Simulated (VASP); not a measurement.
Computed with PBEsol GGA, VASP's PBE PAW potentials (set 64) (plane waves; VASP 6.6.1).

VASP input:

**INCAR**
```
ALGO = Normal
EDIFF = 1E-7
ENCUT = 400
GGA = PS
IBRION = 6
ISIF = 2
ISMEAR = 1
LASPH = T
LCHARG = F
LMAXMIX = 6
LPHON_DISPERSION = T
LREAL = F
LWAVE = F
NELM = 100
NFREE = 2
NSW = 1
POTIM = 0.015
PREC = Accurate
SIGMA = 0.1
SYSTEM = Cu3Au
```

File POSCAR:
```
Cu3Au
1.0
  7.4275681796   0.0000000000   0.0000000000
  0.0000000000   7.4275681796   0.0000000000
  0.0000000000   0.0000000000   7.4275681796
Cu Au
24 8
Direct
  0.0000000000   0.2500000000   0.2500000000
  0.0000000000   0.2500000000   0.7500000000
  0.0000000000   0.7500000000   0.2500000000
  0.0000000000   0.7500000000   0.7500000000
  0.5000000000   0.2500000000   0.2500000000
  0.5000000000   0.2500000000   0.7500000000
  0.5000000000   0.7500000000   0.2500000000
  0.5000000000   0.7500000000   0.7500000000
  0.2500000000   0.0000000000   0.2500000000
  0.2500000000   0.0000000000   0.7500000000
  0.2500000000   0.5000000000   0.2500000000
  0.2500000000   0.5000000000   0.7500000000
  0.7500000000   0.0000000000   0.2500000000
  0.7500000000   0.0000000000   0.7500000000
  0.7500000000   0.5000000000   0.2500000000
  0.7500000000   0.5000000000   0.7500000000
  0.2500000000   0.2500000000   0.0000000000
  0.2500000000   0.2500000000   0.5000000000
  0.2500000000   0.7500000000   0.0000000000
  0.2500000000   0.7500000000   0.5000000000
  0.7500000000   0.2500000000   0.0000000000
  0.7500000000   0.2500000000   0.5000000000
  0.7500000000   0.7500000000   0.0000000000
  0.7500000000   0.7500000000   0.5000000000
  0.0000000000   0.0000000000   0.0000000000
  0.0000000000   0.0000000000   0.5000000000
  0.0000000000   0.5000000000   0.0000000000
  0.0000000000   0.5000000000   0.5000000000
  0.5000000000   0.0000000000   0.0000000000
  0.5000000000   0.0000000000   0.5000000000
  0.5000000000   0.5000000000   0.0000000000
  0.5000000000   0.5000000000   0.5000000000
```

File QPOINTS:
```
k-points along high-symmetry lines
13
Line-mode
Cartesian
  0.000000   0.000000   0.000000 ! GAMMA
  0.000000   0.134634   0.000000 ! X

  0.000000   0.134634   0.000000 ! X
  0.134634   0.134634   0.000000 ! M

  0.134634   0.134634   0.000000 ! M
  0.000000   0.000000   0.000000 ! GAMMA

  0.000000   0.000000   0.000000 ! GAMMA
  0.134634   0.134634   0.134634 ! R

  0.134634   0.134634   0.134634 ! R
  0.000000   0.134634   0.000000 ! X

  0.134634   0.134634   0.134634 ! R
  0.134634   0.134634   0.000000 ! M
```

File KPOINTS:
```
Automatic mesh
0
gamma
 3 3 3
0 0 0
```

POTCAR, in this order: Cu Au (PBE.64 set). Program: vasp_std.

Output

**OSZICAR**
```
...
DAV:   3    -0.677951185980E+02   -0.82518E+03   -0.74320E+03  1688   0.283E+02
DAV:   4    -0.159604219149E+03   -0.91809E+02   -0.85278E+02  2538   0.116E+02
DAV:   5    -0.162228802751E+03   -0.26246E+01   -0.25994E+01  2560   0.209E+01    0.489E+01
DAV:   6    -0.146781235478E+03    0.15448E+02   -0.23812E+02  2016   0.126E+02    0.222E+01
DAV:   7    -0.136642220434E+03    0.10139E+02   -0.58386E+01  2032   0.963E+01    0.142E+01
DAV:   8    -0.136635532180E+03    0.66883E-02   -0.56642E+00  2440   0.100E+01    0.989E+00
DAV:   9    -0.137377502034E+03   -0.74197E+00   -0.59849E+00  2656   0.226E+01    0.122E+01
DAV:  10    -0.136280494020E+03    0.10970E+01   -0.28743E+00  2693   0.202E+01    0.777E-01
DAV:  11    -0.136328457756E+03   -0.47964E-01   -0.51879E-01  1896   0.209E+00    0.900E-01
DAV:  12    -0.136327181442E+03    0.12763E-02   -0.67121E-03  2232   0.311E-01    0.432E-01
DAV:  13    -0.136326638739E+03    0.54270E-03   -0.15846E-03  1984   0.179E-01    0.281E-01
DAV:  14    -0.136326284438E+03    0.35430E-03   -0.84280E-04  2624   0.250E-01    0.700E-02
DAV:  15    -0.136326279471E+03    0.49662E-05   -0.19437E-04  2104   0.516E-02    0.376E-02
DAV:  16    -0.136326278930E+03    0.54129E-06   -0.64874E-06  2328   0.104E-02    0.221E-02
DAV:  17    -0.136326279353E+03   -0.42245E-06   -0.80850E-07  1688   0.514E-03    0.176E-02
DAV:  18    -0.136326279073E+03    0.27920E-06   -0.10877E-06  1976   0.721E-03    0.261E-03
DAV:  19    -0.136326279138E+03   -0.64952E-07   -0.22875E-07  1104   0.303E-03
   1 F= -.13632628E+03 E0= -.13632884E+03  d E =0.769282E-02
 Found     3 degrees of freedom:
       N       E                     dE             d eps       ncg     rms          rms(c)
DAV:   1    -0.136324164849E+03    0.21142E-02   -0.12827E+00  2596   0.239E+00    0.698E-02
DAV:   2    -0.136325948899E+03   -0.17841E-02   -0.18631E-02  3856   0.695E-01    0.969E-02
DAV:   3    -0.136325896312E+03    0.52588E-04   -0.68099E-04  2728   0.340E-01    0.603E-02
DAV:   4    -0.136325863715E+03    0.32597E-04   -0.10383E-04  2808   0.766E-02    0.497E-02
DAV:   5    -0.136325807545E+03    0.56170E-04   -0.15674E-04  3872   0.115E-01    0.168E-02
DAV:   6    -0.136325804294E+03    0.32519E-05   -0.21897E-05  3200   0.971E-02    0.834E-03
DAV:   7    -0.136325803871E+03    0.42229E-06   -0.71889E-06  3080   0.415E-02    0.493E-03
DAV:   8    -0.136325803669E+03    0.20228E-06   -0.20999E-06  3064   0.126E-02    0.277E-03
DAV:   9    -0.136325803638E+03    0.30872E-07   -0.53027E-07  2464   0.110E-02
   2 F= -.13632580E+03 E0= -.13632837E+03  d E =0.768630E-02
       N       E                     dE             d eps       ncg     rms          rms(c)
DAV:   1    -0.136319371357E+03    0.64323E-02   -0.43798E+00  2611   0.449E+00    0.145E-01
DAV:   2    -0.136326420278E+03   -0.70489E-02   -0.74082E-02  3848   0.138E+00    0.198E-01
DAV:   3    -0.136326151617E+03    0.26866E-03   -0.27270E-03  2744   0.726E-01    0.119E-01
DAV:   4    -0.136326013839E+03    0.13778E-03   -0.51484E-04  2840   0.174E-01    0.944E-02
DAV:   5    -0.136325817921E+03    0.19592E-03   -0.61649E-04  3888   0.254E-01    0.331E-02
DAV:   6    -0.136325807472E+03    0.10449E-04   -0.95359E-05  3352   0.203E-01    0.177E-02
DAV:   7    -0.136325804891E+03    0.25810E-05   -0.26328E-05  3104   0.872E-02    0.974E-03
DAV:   8    -0.136325803825E+03    0.10662E-05   -0.79597E-06  3336   0.257E-02    0.504E-03
DAV:   9    -0.136325803704E+03    0.12117E-06   -0.21739E-06  2912   0.212E-02    0.310E-03
DAV:  10    -0.136325803633E+03    0.70890E-07   -0.72287E-07  2752   0.135E-02
   3 F= -.13632580E+03 E0= -.13632837E+03  d E =0.768501E-02
       N       E                     dE             d eps       ncg     rms          rms(c)
DAV:   1    -0.136321955429E+03    0.38483E-02   -0.25570E+00  3490   0.349E+00    0.127E-01
DAV:   2    -0.136325680179E+03   -0.37248E-02   -0.39377E-02  5168   0.107E+00    0.144E-01
DAV:   3    -0.136325522647E+03    0.15753E-03   -0.16413E-03  3640   0.614E-01    0.760E-02
DAV:   4    -0.136325436827E+03    0.85821E-04   -0.37015E-04  4448   0.152E-01    0.476E-02
DAV:   5    -0.136325393263E+03    0.43564E-04   -0.21612E-04  5056   0.177E-01    0.216E-02
DAV:   6    -0.136325388298E+03    0.49647E-05   -0.42422E-05  4184   0.136E-01    0.126E-02
DAV:   7    -0.136325386376E+03    0.19225E-05   -0.11062E-05  4248   0.627E-02    0.611E-03
DAV:   8    -0.136325385741E+03    0.63438E-06   -0.44214E-06  5296   0.180E-02    0.350E-03
DAV:   9    -0.136325385635E+03    0.10587E-06   -0.12429E-06  3592   0.154E-02    0.223E-03
DAV:  10    -0.136325385555E+03    0.80348E-07   -0.49190E-07  3184   0.838E-03
   4 F= -.13632539E+03 E0= -.13632795E+03  d E =0.768867E-02
       N       E                     dE             d eps       ncg     rms          rms(c)
DAV:   1    -0.136320148413E+03    0.52372E-02   -0.39958E+00  3458   0.434E+00    0.185E-01
DAV:   2    -0.136325983383E+03   -0.58350E-02   -0.62215E-02  5176   0.134E+00    0.202E-01
DAV:   3    -0.136325659385E+03    0.32400E-03   -0.25699E-03  3656   0.789E-01    0.120E-01
DAV:   4    -0.136325478384E+03    0.18100E-03   -0.66545E-04  4656   0.210E-01    0.750E-02
DAV:   5    -0.136325397480E+03    0.80904E-04   -0.46840E-04  5168   0.261E-01    0.299E-02
DAV:   6    -0.136325389941E+03    0.75390E-05   -0.77738E-05  4088   0.187E-01    0.168E-02
DAV:   7    -0.136325386727E+03    0.32140E-05   -0.18806E-05  3968   0.831E-02    0.850E-03
DAV:   8    -0.136325385560E+03    0.11666E-05   -0.73093E-06  4912   0.259E-02    0.454E-03
DAV:   9    -0.136325385531E+03    0.28675E-07   -0.24516E-06  3744   0.219E-02    0.287E-03
DAV:  10    -0.136325385519E+03    0.12114E-07   -0.77502E-07  3192   0.113E-02
   5 F= -.13632539E+03 E0= -.13632795E+03  d E =0.768847E-02
       N       E                     dE             d eps       ncg     rms          rms(c)
DAV:   1    -0.136318276450E+03    0.71091E-02   -0.26413E+00  2568   0.333E+00    0.134E-01
DAV:   2    -0.136325309607E+03   -0.70332E-02   -0.71735E-02  3864   0.118E+00    0.110E-01
DAV:   3    -0.136325254566E+03    0.55041E-04   -0.15646E-03  3144   0.469E-01    0.828E-02
DAV:   4    -0.136325176494E+03    0.78072E-04   -0.25270E-04  3128   0.265E-01    0.612E-02
DAV:   5    -0.136325087703E+03    0.88791E-04   -0.31288E-04  4168   0.122E-01    0.206E-02
DAV:   6    -0.136325082606E+03    0.50970E-05   -0.40151E-05  3928   0.826E-02    0.115E-02
DAV:   7    -0.136325081885E+03    0.72069E-06   -0.16691E-05  3048   0.675E-02    0.885E-03
DAV:   8    -0.136325080667E+03    0.12180E-05   -0.53321E-06  3600   0.361E-02    0.365E-03
DAV:   9    -0.136325080462E+03    0.20476E-06   -0.20087E-06  3904   0.141E-02    0.105E-03
DAV:  10    -0.136325080421E+03    0.40825E-07   -0.28245E-07  1728   0.796E-03
   6 F= -.13632508E+03 E0= -.13632764E+03  d E =0.768903E-02
       N       E                     dE             d eps       ncg     rms          rms(c)
DAV:   1    -0.136308782483E+03    0.16298E-01   -0.46657E+00  2532   0.334E+00    0.162E-01
DAV:   2    -0.136325577437E+03   -0.16795E-01   -0.17041E-01  3864   0.164E+00    0.143E-01
DAV:   3    -0.136325515877E+03    0.61560E-04   -0.31039E-03  3544   0.490E-01    0.121E-01
DAV:   4    -0.136325368289E+03    0.14759E-03   -0.31618E-04  3200   0.290E-01    0.993E-02
DAV:   5    -0.136325080016E+03    0.28827E-03   -0.10312E-03  3928   0.149E-01    0.233E-02
DAV:   6    -0.136325080010E+03    0.53478E-08   -0.67274E-05  4128   0.727E-02    0.132E-02
DAV:   7    -0.136325080572E+03   -0.56182E-06   -0.11290E-05  2904   0.351E-02    0.873E-03
DAV:   8    -0.136325080717E+03   -0.14542E-06   -0.54636E-06  3128   0.438E-02    0.564E-03
DAV:   9    -0.136325080348E+03    0.36936E-06   -0.16726E-06  3592   0.261E-02    0.101E-03
DAV:  10    -0.136325080364E+03   -0.15883E-07   -0.34918E-07  1944   0.448E-03
   7 F= -.13632508E+03 E0= -.13632764E+03  d E =0.768945E-02
```

File OUTCAR:
```
------------------------ aborting loop because EDIFF is reached ----------------------------------------
  FORCE on cell =-STRESS in cart. coord.  units (eV):
  Direction    XX          YY          ZZ          XY          YZ          ZX
  --------------------------------------------------------------------------------------
  Total       -0.9736857     -0.9746954     -0.9746954      0.0000000      0.0000000      0.0000000
  in kB       -3.8070576     -3.8110054     -3.8110054      0.0000000      0.0000000      0.0000000
  external PRESSURE =      -3.8096895 kB  Pullay stress =       0.0000000 kB
  volume of cell :      409.77
      direct lattice vectors                 reciprocal lattice vectors
     7.427568180  0.000000000  0.000000000     0.134633567  0.000000000  0.000000000
     0.000000000  7.427568180  0.000000000     0.000000000  0.134633567  0.000000000
     0.000000000  0.000000000  7.427568180     0.000000000  0.000000000  0.134633567
 POSITION                                       TOTAL-FORCE (eV/Angst)
 -----------------------------------------------------------------------------------
      0.00000      1.85689      1.85689         0.003056     -0.000053     -0.000053
      0.00000      1.85689      5.57068         0.003056     -0.000053      0.000053
      0.00000      5.57068      1.85689         0.003056      0.000053     -0.000053
      0.00000      5.57068      5.57068         0.003056      0.000053      0.000053
      3.71378      1.85689      1.85689        -0.001236      0.000001      0.000001
      3.71378      1.85689      5.57068        -0.001236      0.000001     -0.000001
      3.71378      5.57068      1.85689        -0.001236     -0.000001      0.000001
      3.71378      5.57068      5.57068        -0.001236     -0.000001     -0.000001
      1.85689      0.00000      1.85689        -0.019957      0.000000     -0.021677
      1.85689      0.00000      5.57068        -0.019957      0.000000      0.021677
      1.85689      3.71378      1.85689        -0.000130      0.000000      0.000385
      1.85689      3.71378      5.57068        -0.000130      0.000000     -0.000385
      5.57068      0.00000      1.85689        -0.020887      0.000000      0.023000
      5.57068      0.00000      5.57068        -0.020887      0.000000     -0.023000
      5.57068      3.71378      1.85689        -0.000139      0.000000     -0.000389
      5.57068      3.71378      5.57068        -0.000139      0.000000      0.000389
      1.85689      1.85689      0.00000        -0.019957     -0.021677     -0.000000
      1.85689      1.85689      3.71378        -0.000130      0.000385     -0.000000
      1.85689      5.57068      0.00000        -0.019957      0.021677     -0.000000
      1.85689      5.57068      3.71378        -0.000130     -0.000385     -0.000000
      5.57068      1.85689      0.00000        -0.020887      0.023000     -0.000000
      5.57068      1.85689      3.71378        -0.000139     -0.000389     -0.000000
      5.57068      5.57068      0.00000        -0.020887     -0.023000     -0.000000
      5.57068      5.57068      3.71378        -0.000139      0.000389     -0.000000
     -0.01500      0.00000      0.00000         0.159419     -0.000000     -0.000000
      0.00000      0.00000      3.71378         0.001544      0.000000     -0.000000
      0.00000      3.71378      0.00000         0.001544      0.000000     -0.000000
      0.00000      3.71378      3.71378         0.003053     -0.000000     -0.000000
      3.71378      0.00000      0.00000        -0.009049      0.000000     -0.000000
      3.71378      0.00000      3.71378         0.002143     -0.000000     -0.000000
      3.71378      3.71378      0.00000         0.002143      0.000000     -0.000000
      3.71378      3.71378      3.71378        -0.003626      0.000000     -0.000000
 -----------------------------------------------------------------------------------
    total drift:                               -0.000283      0.000003      0.000002
  FREE ENERGIE OF THE ION-ELECTRON SYSTEM (eV)
  ---------------------------------------------------
  free  energy   TOTEN  =      -136.3250803640 eV

  energy  without entropy=     -136.3327698133  energy(sigma->0) =     -136.32764351
```
(Selected blocks of OUTCAR.)

The cell is a supercell, built from Cu3Au (L1_2).
